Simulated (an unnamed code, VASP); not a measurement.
# InP (honeycomb InP, 2 layers, AB stacking) in two plane-wave programs, part 2 of 2

Aim: how closely do two programs agree when they are given the same cell, functional and k mesh? Of the first pair: The structure shown is the start of the unnamed-code relaxation below; VASP solves that cell, so the two are compared at the walk's first step.

VASP 6.6.1 and the unnamed code.

So far: The structure; the unnamed code: relaxation, PBE with D3(BJ); VASP: single point, PBE with D3(BJ), start cell, pair 1.

## (3) VASP: single point, PBE with D3(BJ), start cell, pair 1 (continued)

Level of this step: PBE with D3(BJ); plane waves and PAW (P, In_d) (VASP).

Numbers of over 12 decimals in the logs are rounded to 6 here.

OUTCAR, selected parts (step 3):

```text
ion  position               nearest neighbor table
   1  0.667  0.333  0.394-   3 2.50   3 2.50   3 2.50
   2  0.000  0.000  0.581-   4 2.50   4 2.50   4 2.50
   3  0.333  0.667  0.419-   1 2.50   1 2.50   1 2.50
   4  0.667  0.333  0.606-   2 2.50   2 2.50   2 2.50

  LATTYP: Found a hexagonal cell.
 ALAT       =     4.2500000000
 C/A-ratio  =     4.7764705882

 Subroutine GETGRP returns: Found  6 space group operations
 (whereof  6 operations were pure point group operations)

The static configuration has the point symmetry C_3v.

 Found      7 irreducible k-points:

   k-points           NKPTS =      7   k-points in BZ     NKDIM =      7   number of bands    NBANDS=     24

   dimension x,y,z NGX =    28 NGY =   28 NGZ =  140
   dimension x,y,z NGXF=    56 NGYF=   56 NGZF=  280

   ENCUT  =  400.0 eV  29.40 Ry    5.42 a.u.   6.93  6.93 33.10*2*pi/ulx,y,z

   NELECT =      36.0000    total number of electrons

 k-points in reciprocal lattice and weights: Automatic mesh
   0.00000000  0.00000000  0.00000000       0.028
   0.16666667  0.00000000  0.00000000       0.167
   0.33333333  0.00000000  0.00000000       0.167
   0.50000000 -0.00000000  0.00000000       0.083
   0.16666667  0.16666667  0.00000000       0.167
   0.33333333  0.16666667  0.00000000       0.333
   0.33333333  0.33333333  0.00000000       0.056

 dipolmoment           0.000000      0.000000     -0.134848 electrons x Angstroem

 average (electrostatic) potential at core
       1 -89.2123       2 -89.8171       3-102.3971       4-102.9878

 E-fermi :  -1.4700

 k-point     1 :       0.0000    0.0000    0.0000
  band No.  band energies     occupation
    ...
     14      -3.2758      2.00000
     15      -2.5562      2.00000
     16      -2.5562      2.00000
     17      -1.9281      1.99979
     18      -1.9281      1.99979
     19      -1.1878      0.00706
     20      -0.7313      0.00000
     21       1.2578      0.00000
     22       2.4813      0.00000
     23       2.4813      0.00000
    ...

 k-point     2 :       0.1667    0.0000    0.0000
  band No.  band energies     occupation
    ...
     14      -4.3610      2.00000
     15      -3.6144      2.00000
     16      -2.9572      2.00000
     17      -2.5774      2.00000
     18      -2.3061      2.00000
     19      -0.1345      0.00000
     20       0.5148      0.00000
     21       1.3676      0.00000
     22       2.2206      0.00000
     23       2.8168      0.00000
    ...

 k-point     3 :       0.3333    0.0000    0.0000
  band No.  band energies     occupation
    ...
     14      -5.8895      2.00000
     15      -3.5734      2.00000
     16      -3.4444      2.00000
     17      -2.9019      2.00000
     18      -2.1843      2.00000
     19      -0.2567      0.00000
     20       0.5928      0.00000
     21       0.9123      0.00000
     22       1.8737      0.00000
     23       3.1761      0.00000
    ...

 Edisp (eV)   -0.75414

  Total      -1.61007    -1.61007    -0.54917    -0.00000     0.00000     0.00000
  in kB      -8.12367    -8.12367    -2.77086    -0.00000     0.00000     0.00000
  external pressure =       -6.34 kB  Pullay stress =        0.00 kB

  energy-cutoff  :      400.00
  volume of cell :      317.54
      direct lattice vectors                 reciprocal lattice vectors
     4.250000000  0.000000000  0.000000000     0.235294118  0.135847121  0.000000000
    -2.125000000  3.680608000  0.000000000     0.000000000  0.271694242  0.000000000
     0.000000000  0.000000000 20.300000000     0.000000000  0.000000000  0.049261084

 POSITION                                       TOTAL-FORCE (eV/Angst)
 -----------------------------------------------------------------------------------
      2.12500      1.22687      8.00000        -0.000000     -0.000000      0.075387
      0.00000      0.00000     11.80000        -0.000000     -0.000000     -0.019988
      0.00000      2.45374      8.50000         0.000000     -0.000000      0.053832
      2.12500      1.22687     12.30000        -0.000000      0.000000     -0.109232
 -----------------------------------------------------------------------------------
    total drift:                                0.000001      0.000051      0.000504

  FREE ENERGIE OF THE ION-ELECTRON SYSTEM (eV)
  ---------------------------------------------------
  free  energy   TOTEN  =       -15.8691177198 eV

  energy  without entropy=      -15.8689642286  energy(sigma->0) =      -15.86904097

 vacuum level on the upper side and lower side of the slab         2.388         3.948

 total charge
# of ion       s       p       d       tot
------------------------------------------
    1        1.048   1.437   0.000   2.485
    2        1.052   1.434   0.000   2.486
    3        0.870   0.661   9.881  11.411
    4        0.874   0.662   9.880  11.417
--------------------------------------------------
tot          3.844   4.194  19.760  27.798

[... 3 further parts left out ...]
```

## (4) Comparison

Known differences besides the potentials themselves: the cutoff is 420 eV in the unnamed code and 400 eV in VASP. Total energies have different zeros and are not compared.

Forces (eV/Å; atoms numbered as in POSCAR):

```
atom       unnamed x, y, z          VASP x, y, z
  P1   0.000, 0.000, 0.074   0.000, 0.000, 0.075
  P2  0.000, 0.000, -0.022  0.000, 0.000, -0.020
 In3   0.000, 0.000, 0.054   0.000, 0.000, 0.054
 In4  0.000, 0.000, -0.107  0.000, 0.000, -0.109
```

The forces differ by 1.0 meV/Å r.m.s., which is 2.5 % of the r.m.s. force of 0.042 eV/Å (both taken over all components). Where the cell holds vacuum, a pressure given here is an average over it and none of the material.

## (5) the unnamed code: relaxation, PBE with D3(BJ)

This run makes the geometry at which the two programs are then compared.

The structure compared here is the end of the unnamed-code relaxation.

This is the run of step 2 again, met here at its other cell.

## (6) VASP: single point, PBE with D3(BJ), cell relaxed in part, pair 2

The same cell, functional, mesh and smearing now go to VASP, with its own data sets.

The input, INCAR:

```
SYSTEM = InP
PREC = Accurate
ENCUT = 500
EDIFF = 1E-06
NELM = 120
ISMEAR = -1
SIGMA = 0.05
LREAL = .FALSE.
ALGO = Normal
GGA = PE
IVDW = 12
NBANDS = 24
LORBIT = 11
LWAVE = .FALSE.
LCHARG = .FALSE.
ISIF = 2
LDIPOL = .TRUE.
IDIPOL = 3
DIPOL = 0.5 0.5 0.5
LVHAR = .TRUE.
LASPH = .TRUE.
GGA_COMPAT = .FALSE.
EFERMI = MIDGAP
NELMDL = -8
```

The input, POSCAR:

```
InP
1.0
    4.2044544196      0.0000000000      0.0000000000
   -2.1022272098      3.6411643364      0.0000000000
    0.0000000000      0.0000000000     20.3000000000
P In
2 2
Direct
    0.6666666667      0.3333333333      0.4020836814
    0.0000000000      0.0000000000      0.5721932417
    0.3333333333      0.6666666667      0.4281286625
    0.6666666667      0.3333333333      0.5975944143
```

The input, KPOINTS:

```
Automatic mesh
0
Gamma
6 6 1
0 0 0
```

Potentials, in the order of the species: P and In_d (PBE family, release 64).

The run is started by

```
$ mpirun -np 1 vasp_std
```

Output:

```text
[... set-up lines as in an earlier step ...]
 entering main loop
       N       E                     dE             d eps       ncg     rms          rms(c)
DAV:   1     0.272883618456E+03    0.27288E+03   -0.14870E+04   352   0.121E+03
DAV:   2     0.975080333350E+01   -0.26313E+03   -0.25951E+03   392   0.302E+02
DAV:   3    -0.154461573817E+02   -0.25197E+02   -0.25093E+02   424   0.124E+02
DAV:   4    -0.163166639068E+02   -0.87051E+00   -0.86987E+00   432   0.281E+01
[...]
DAV:  25    -0.150909073246E+02   -0.41007E-05   -0.18753E-07   288   0.120E-03    0.353E-04
DAV:  26    -0.150909093431E+02   -0.20185E-05   -0.93214E-08   256   0.982E-04    0.318E-04
DAV:  27    -0.150909099315E+02   -0.58834E-06   -0.25847E-08   280   0.650E-04
   1 F= -.15911405E+02 E0= -.15911399E+02  d E =-.113104E-04
```

Parts of OUTCAR (step 6):

```text
 Edisp (eV)   -0.82049

  Total      -0.00341    -0.00341    -0.00567     0.00000    -0.00000    -0.00000
  in kB      -0.01761    -0.01761    -0.02921     0.00000    -0.00000    -0.00000
  external pressure =       -0.02 kB  Pullay stress =        0.00 kB

 POSITION                                       TOTAL-FORCE (eV/Angst)
 -----------------------------------------------------------------------------------
      2.10223      1.21372      8.16230         0.000000     -0.000000      0.000098
      0.00000      0.00000     11.61552        -0.000000      0.000000      0.007062
     -0.00000      2.42744      8.69101         0.000000      0.000000     -0.007524
      2.10223      1.21372     12.13117        -0.000000      0.000000      0.000365
 -----------------------------------------------------------------------------------
    total drift:                               -0.000000      0.000001      0.000215

  FREE ENERGIE OF THE ION-ELECTRON SYSTEM (eV)
  ---------------------------------------------------
  free  energy   TOTEN  =       -15.9114046707 eV

  energy  without entropy=      -15.9113933603  energy(sigma->0) =      -15.91139902

[... 1 part as in an earlier step ...]

[... 2 further parts left out ...]
[key lines of the parts left out:]
E-fermi :  -1.2849
```

## (7) Comparison

What differs besides the data sets and the points named for the pairs above, as far as they apply: the cutoff is 420 eV in the unnamed code and 500 eV in VASP; the unnamed code's pressure holds a Pulay correction, VASP's none. Total energies have different zeros and are not compared.

Compared:

```
              quantity  unnamed  VASP  difference
        pressure (GPa)    0.02   0.00       +0.03
gap on the k mesh (eV)   1.002  1.004      -0.001
```

The largest component of a force difference here is 3 meV/Å. A gap on the mesh is an upper bound, since the band edges may lie between its points. Where the cell holds vacuum, a pressure given here is an average over it and none of the material.

## (8) What came out

```yaml
r_m_s_force_difference_single_point_pbe_with_d3_bj_start_cell_pair_1: 1.0 meV/Å
difference_in_gap_on_the_k_mesh_single_point_pbe_with_d3_bj_cell_relaxed_in_part_pair_2: -0.0013 eV
```

**Reading.** The r.m.s. force difference is 1.0 meV/Å (single point, PBE with D3(BJ), start cell, pair 1), within the 12 meV/Å picked in this series as the mark of a large difference. Such differences can come from data sets, numerical settings and the points named under the comparisons, not from the functional's error against experiment.

[Lines on the potential files, build, host, timing and source positions are cut from VASP's logs without a mark.]

[Logs are printed without paths, hosts, clocks, repeated set-up lines and the standing remarks that a program may print on its own settings, such as how far it seeks lower states.]

[Hosts, paths, dates, database ids (printed as entryN), source tags and the programs' standing remarks are cut or masked in the printed files.]

[VASP runs that did not converge can be left out without a line of their own.]
